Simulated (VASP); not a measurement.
Here is the system:

```
CELL_PARAMETERS angstrom
      2.66000     0.00000     0.00000
     -1.33000     2.30363     0.00000
      0.00000     0.00000     4.95000
ATOMIC_POSITIONS crystal
  Zn 0.66667 0.33333 0.75000
  Zn 0.33333 0.66667 0.25000
```

These are PBEsol GGA, VASP's PBE PAW potentials (set 64) (plane waves; VASP 6.6.1) values and carry that method's errors. Settings: 480 eV cut-off, 14×14×7 Γ-centred mesh, first-order Methfessel-Paxton smearing of 0.10 eV, potentials Zn.

Energy and stress use the plane-wave basis of the starting cell.

Q: The ions, cell shape and volume are relaxed. What does this cell relax into?

A: 
```
CELL_PARAMETERS angstrom
      2.64366     0.00000     0.00000
     -1.32183     2.28947     0.00000
      0.00000     0.00000     4.64982
ATOMIC_POSITIONS crystal
  Zn 0.66667 0.33333 0.75000
  Zn 0.33333 0.66667 0.25000
```
Space group P6_3/mmc (194), at a tolerance of 0.03 Å.

Q: How do energy and volume change from the first to the last step?

A: The energy (σ→0) changes by -19.8 meV/atom and the volume by -7.2 %, in 12 ionic steps.

```
step  E(σ→0) (eV)  max force (eV/Å)  pressure (GPa)  volume (Å³)
----  -----------  ----------------  --------------  -----------
1         -3.1316             0.000           -4.85        30.33
2         -3.1642             0.000            0.46        28.36
3         -3.1642             0.000            0.18        28.43
4         -3.1681             0.000            0.20        28.31
5         -3.1687             0.000            0.23        28.25
6         -3.1703             0.000            0.28        28.11
7         -3.1653             0.000            0.77        27.82
8         -3.1709             0.000            0.39        28.04
9         -3.1710             0.000            0.25        28.05
10        -3.1711             0.000           -0.08        28.18
11        -3.1711             0.000           -0.06        28.17
12        -3.1711             0.000            0.01        28.14
```

The crystal is elemental Zn in the hcp structure. This run relaxes it. Symmetry was kept, so distortions that lower it aren't found.
